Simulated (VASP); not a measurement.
Level of theory: AM05 GGA, VASP's PBE PAW potentials (set 64) (plane waves; VASP).

VASP ran on this input.

KPOINTS:
```
Automatic mesh
0
Gamma
9 9 9
0 0 0
```

File POSCAR:
```
Be2C
1.0
  0.0000000000   2.1365039734   2.1365039734
  2.1365039734   0.0000000000   2.1365039734
  2.1365039734   2.1365039734   0.0000000000
Be C
2 1
Cart
  1.0682519867   1.0682519867   1.0682519867
  3.2047559601   3.2047559601   3.2047559601
  4.2730079468   4.2730079468   4.2730079468
```

INCAR:
```
# general
SYSTEM = Be2C
PREC   = Accurate
ENCUT  = 520   # plane-wave cut-off (eV)
LREAL  = F   # projection in real space or not
LASPH  = T   # aspherical one-centre terms

# electronic loop
EDIFF  = 1E-7   # SCF stop (eV)
NELM   = 100
ALGO   = Normal

# smearing
ISMEAR = 0   # Gaussian
SIGMA  = 0.05

# functional
GGA    = AM   # AM05

# ions
ISIF   = 2

# output
LWAVE  = F
LCHARG = F
```

POTCAR, in this order: Be C (PBE.64 set). Program: vasp_std.

What VASP printed:

### OSZICAR
```
       N       E                     dE             d eps       ncg     rms          rms(c)
DAV:   1     0.440729554789E+01    0.44073E+01   -0.41221E+03   560   0.913E+02
DAV:   2    -0.186754414978E+02   -0.23083E+02   -0.21837E+02   896   0.130E+02
DAV:   3    -0.190456714846E+02   -0.37023E+00   -0.37023E+00   680   0.168E+01
DAV:   4    -0.190476615460E+02   -0.19901E-02   -0.19901E-02   896   0.123E+00
DAV:   5    -0.190476620463E+02   -0.50024E-06   -0.50024E-06   664   0.150E-02    0.531E+00
DAV:   6    -0.180863500575E+02    0.96131E+00   -0.37525E+00   576   0.109E+01    0.226E+00
DAV:   7    -0.180370183837E+02    0.49332E-01   -0.17446E-01   800   0.323E+00    0.129E+00
DAV:   8    -0.180294771958E+02    0.75412E-02   -0.87915E-03   568   0.135E+00    0.156E-01
DAV:   9    -0.180295037630E+02   -0.26567E-04   -0.70827E-05   864   0.819E-02    0.122E-01
DAV:  10    -0.180295653352E+02   -0.61572E-04   -0.19557E-04   640   0.992E-02    0.147E-02
DAV:  11    -0.180295603480E+02    0.49872E-05   -0.24034E-05   616   0.302E-02    0.503E-03
DAV:  12    -0.180295602945E+02    0.53467E-07   -0.23930E-06   720   0.123E-02    0.140E-03
DAV:  13    -0.180295603206E+02   -0.26125E-07   -0.31525E-08   464   0.204E-03
   1 F= -.18029560E+02 E0= -.18029560E+02  d E =-.850103E-14
```

### OUTCAR
```
------------------------ aborting loop because EDIFF is reached ----------------------------------------
  FORCE on cell =-STRESS in cart. coord.  units (eV):
  Direction    XX          YY          ZZ          XY          YZ          ZX
  --------------------------------------------------------------------------------------
  Total        0.7714925      0.7714925      0.7714925      0.0000000     -0.0000000     -0.0000000
  in kB       63.3725536     63.3725536     63.3725536      0.0000000     -0.0000000     -0.0000000
  external PRESSURE =      63.3725536 kB  Pullay stress =       0.0000000 kB
  volume of cell :       19.50
      direct lattice vectors                 reciprocal lattice vectors
     0.000000000  2.136503973  2.136503973    -0.234027180  0.234027180  0.234027180
     2.136503973  0.000000000  2.136503973     0.234027180 -0.234027180  0.234027180
     2.136503973  2.136503973  0.000000000     0.234027180  0.234027180 -0.234027180
  FREE ENERGIE OF THE ION-ELECTRON SYSTEM (eV)
  ---------------------------------------------------
  free  energy   TOTEN  =       -18.0295603206 eV

  energy  without entropy=      -18.0295603206  energy(sigma->0) =      -18.02956032
```
(Selected blocks of OUTCAR.)

**OUTCAR**
```
 val. band max:        8.1008546429   @ k =   0.0000   0.0000   0.0000

 cond. band min:       9.2837578712   @ k =   0.4444   0.4444   0.0000


 Fermi energy:         8.3423983645

 k-point     1 :       0.0000    0.0000    0.0000
  band No.  band energies     occupation
      1      -7.2115      2.00000
      2       8.1009      2.00000
      3       8.1009      2.00000
      4       8.1009      2.00000
      5      12.2351      0.00000
      6      12.2351      0.00000
      7      12.2351      0.00000
      8      15.2504      0.00000

 k-point     2 :       0.1111    0.0000    0.0000
  band No.  band energies     occupation
      1      -7.0099      2.00000
      2       6.4767      2.00000
      3       7.7156      2.00000
      4       7.7156      2.00000
      5      12.7918      0.00000
      6      12.7918      0.00000
      7      13.2817      0.00000
      8      15.6623      0.00000

 k-point     3 :       0.2222    0.0000    0.0000
  band No.  band energies     occupation
      1      -6.4137      2.00000
      2       3.7826      2.00000
      3       7.0351      2.00000
      4       7.0351      2.00000
      5      13.5637      0.00000
      6      13.5637      0.00000
      7      14.3723      0.00000
      8      16.6582      0.00000

 k-point     4 :       0.3333    0.0000    0.0000
  band No.  band energies     occupation
      1      -5.4707      2.00000
      2       1.2510      2.00000
      3       6.5021      2.00000
      4       6.5021      2.00000
      5      13.4891      0.00000
      6      13.4891      0.00000
      7      15.0806      0.00000
      8      17.5054      0.00000

 k-point     5 :       0.4444    0.0000    0.0000
  band No.  band energies     occupation
      1      -4.4378      2.00000
      2      -0.6123      2.00000
      3       6.2296      2.00000
      4       6.2296      2.00000
      5      13.1410      0.00000
      6      13.1410      0.00000
      7      15.5030      0.00000
...
```

The compound is Be2C in the antifluorite structure. This cell is one point of a volume scan, at 0.97 of the reference volume.
